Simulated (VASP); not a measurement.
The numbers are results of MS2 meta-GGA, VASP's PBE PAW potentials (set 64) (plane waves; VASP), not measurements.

A VASP calculation is set up with these files.

File POSCAR:
```
Yb
1
    0.0000000000     2.6965322741     2.6965322741
    2.6965322741     0.0000000000     2.6965322741
    2.6965322741     2.6965322741     0.0000000000
Yb
1
Direct
  0.0000000000   0.0000000000   0.0000000000
```

**INCAR**
```
SYSTEM=Yb
PREC=Accurate; ENCUT=520; LREAL=.False.
LASPH=.True.
EDIFF=1E-7; NELM=100; ALGO=Normal
LMAXMIX=6; LMIXTAU=.True.
ISMEAR=0; SIGMA=0.05
METAGGA=MS2
ISIF=2
LWAVE=.False.; LCHARG=.False.
```

**KPOINTS**
```
K-points
0
gamma
  9 9 9
```

POTCAR, in this order: Yb_2 (PBE.64 set). Program: vasp_std.

The 4f electrons are frozen in the core of the potential, so 4f levels are missing from the bands. Divalent Yb has a full 4f shell, which carries no moment. VASP counts the energy from the potential's PBE reference atom, so under a meta-GGA its sign doesn't tell whether the crystal is bound.

Question: Estimate the energy per atom (σ→0).

Answer: 
- energy per atom (σ→0): 14.587 eV/atom

### OSZICAR
```
...
DAV:  17     0.145873618776E+02   -0.10582E-05   -0.26419E-06   600   0.162E-02    0.459E-02
DAV:  18     0.145873635918E+02    0.17142E-05   -0.26102E-06   600   0.163E-02    0.304E-02
DAV:  19     0.145873619656E+02   -0.16262E-05   -0.10635E-06   568   0.944E-03    0.189E-02
DAV:  20     0.145873606663E+02   -0.12993E-05   -0.67922E-07   680   0.526E-03    0.922E-03
DAV:  21     0.145873600323E+02   -0.63400E-06   -0.84145E-07   560   0.613E-03    0.226E-03
DAV:  22     0.145873595060E+02   -0.52629E-06   -0.64517E-08   568   0.263E-03    0.595E-05
DAV:  23     0.145873595652E+02    0.59168E-07   -0.15866E-08   280   0.137E-03
   1 F= 0.14587360E+02 E0= 0.14587375E+02  d E =-.306810E-04
```

The compound is Yb in the fcc structure. This cell is one point of a volume scan, at 1.06 of the reference volume.
